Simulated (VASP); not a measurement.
Elastic constants (GPa) of a crystal from PBEsol GGA, VASP's PBE PAW potentials (set 64) run with VASP:

```
       xx     yy    zz    yz    xz    xy
--  -----  -----  ----  ----  ----  ----
xx  106.9   30.6  47.1   0.0   0.0   0.0
yy   30.6  106.9  47.1   0.0   0.0   0.0
zz   47.1   47.1  92.4   0.0   0.0   0.0
yz    0.0    0.0   0.0  41.4   0.0   0.0
xz    0.0    0.0   0.0   0.0  41.4   0.0
xy    0.0    0.0   0.0   0.0   0.0  21.1
```

They come from finite differences on a 7×7×5 k-mesh, with the ions' relaxation under strain included.

Work out the Voigt, Reuss and Hill moduli, Young's modulus and Poisson's ratio.

All eigenvalues are positive (smallest 21.1 GPa), so the crystal is elastically stable. K_V = (C11+C22+C33+2(C12+C13+C23))/9 = (306.2 + 2×124.8)/9 = 61.8 GPa; G_V = (306.2 − 124.8 + 3×103.9)/15 = 32.9 GPa. From the compliances, K_R = 61.7 GPa and G_R = 30.0 GPa. Hill: K = 61.8 GPa, G = 31.4 GPa, E = 9KG/(3K+G) = 80.6 GPa, ν = (3K−2G)/(2(3K+G)) = 0.282. K/G = 1.96, above Pugh's 1.75; universal anisotropy A^U = 0.48.

With a density of 5.47 g/cm³, what are the mean sound speeds?

v_l = √((K+4G/3)/ρ) = 4.35 km/s and v_t = √(G/ρ) = 2.40 km/s. The crystal is InGaAs2 (space group P-4m2), tetragonal.

The structure comes from a computed database's InGaAs2 entry (P-4m2); how it stands against other phases isn't given here. It was relaxed first.
